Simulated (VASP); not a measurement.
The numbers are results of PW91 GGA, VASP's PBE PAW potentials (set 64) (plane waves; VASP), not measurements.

Input for VASP

POSCAR:
```
TiN
1
    0.0000000000     2.1662992659     2.1662992659
    2.1662992659     0.0000000000     2.1662992659
    2.1662992659     2.1662992659     0.0000000000
Ti N
1 1
Direct
  0.0000000000   0.0000000000   0.0000000000
  0.5000000000   0.5000000000   0.5000000000
```

**INCAR**
```
! general
SYSTEM   =  TiN
PREC     =  Accurate
ENCUT    =  520
LREAL    =  .FALSE.
LASPH    =  .TRUE.

! electronic loop
EDIFF    =  1E-7
NELM     =  100
ALGO     =  Normal
LMAXMIX  =  4

! smearing
ISMEAR   =  1
SIGMA    =  0.1

! functional
GGA      =  91

! ions
ISIF     =  2

! output
LWAVE    =  .FALSE.
LCHARG   =  .FALSE.
```

**KPOINTS**
```
Automatic mesh
0
Gamma
15 15 15
0 0 0
```

POTCAR, in this order: Ti_sv N (PBE.64 set). Program: vasp_std.

Output

OSZICAR:
```
       N       E                     dE             d eps       ncg     rms          rms(c)
DAV:   1     0.142740452153E+03    0.14274E+03   -0.88982E+03  2880   0.166E+03
DAV:   2    -0.114634132854E+02   -0.15420E+03   -0.14802E+03  3020   0.415E+02
DAV:   3    -0.242897255368E+02   -0.12826E+02   -0.12439E+02  3496   0.117E+02
DAV:   4    -0.249479064699E+02   -0.65818E+00   -0.63954E+00  4024   0.253E+01
DAV:   5    -0.249657150132E+02   -0.17809E-01   -0.17805E-01  3720   0.379E+00    0.171E+01
DAV:   6    -0.200800405180E+02    0.48857E+01   -0.34572E+01  3532   0.701E+01    0.683E+00
DAV:   7    -0.196937139722E+02    0.38633E+00   -0.43579E+00  3576   0.256E+01    0.434E+00
DAV:   8    -0.197158287390E+02   -0.22115E-01   -0.10683E+00  3256   0.144E+01    0.252E+00
DAV:   9    -0.196481158490E+02    0.67713E-01   -0.17840E-01  3352   0.613E+00    0.107E+00
DAV:  10    -0.196416266345E+02    0.64892E-02   -0.75848E-02  3256   0.403E+00    0.398E-01
DAV:  11    -0.196407409107E+02    0.88572E-03   -0.56088E-03  3412   0.102E+00    0.127E-01
DAV:  12    -0.196406419937E+02    0.98917E-04   -0.87538E-04  3940   0.439E-01    0.381E-02
DAV:  13    -0.196406355426E+02    0.64511E-05   -0.10021E-04  3608   0.127E-01    0.150E-02
DAV:  14    -0.196406346873E+02    0.85533E-06   -0.10112E-05  3264   0.393E-02    0.241E-03
DAV:  15    -0.196406346561E+02    0.31148E-07   -0.40055E-07  3404   0.727E-03
   1 F= -.19640635E+02 E0= -.19640775E+02  d E =0.420177E-03
```

**OUTCAR**
```
------------------------ aborting loop because EDIFF is reached ----------------------------------------
  FORCE on cell =-STRESS in cart. coord.  units (eV):
  Direction    XX          YY          ZZ          XY          YZ          ZX
  --------------------------------------------------------------------------------------
  Total       -1.8053764     -1.8053764     -1.8053764     -0.0000000     -0.0000000      0.0000000
  in kB     -142.2633331   -142.2633331   -142.2633331     -0.0000000     -0.0000000      0.0000000
  external PRESSURE =    -142.2633331 kB  Pullay stress =       0.0000000 kB
  volume of cell :       20.33
      direct lattice vectors                 reciprocal lattice vectors
     0.000000000  2.166299266  2.166299266    -0.230808369  0.230808369  0.230808369
     2.166299266  0.000000000  2.166299266     0.230808369 -0.230808369  0.230808369
     2.166299266  2.166299266  0.000000000     0.230808369  0.230808369 -0.230808369
 POSITION                                       TOTAL-FORCE (eV/Angst)
 -----------------------------------------------------------------------------------
      0.00000      0.00000      0.00000        -0.000000      0.000000     -0.000000
      2.16630      2.16630      2.16630         0.000000     -0.000000      0.000000
 -----------------------------------------------------------------------------------
    total drift:                                0.000000     -0.000000     -0.000000
  FREE ENERGIE OF THE ION-ELECTRON SYSTEM (eV)
  ---------------------------------------------------
  free  energy   TOTEN  =       -19.6406346561 eV

  energy  without entropy=      -19.6410548332  energy(sigma->0) =      -19.64077472
```
(Selected blocks of OUTCAR.)

The compound is TiN in the rock salt structure. This cell is one point of a volume scan, at 1.06 of the reference volume. The electron count is odd and the run is not spin-polarised, which forces a metal.
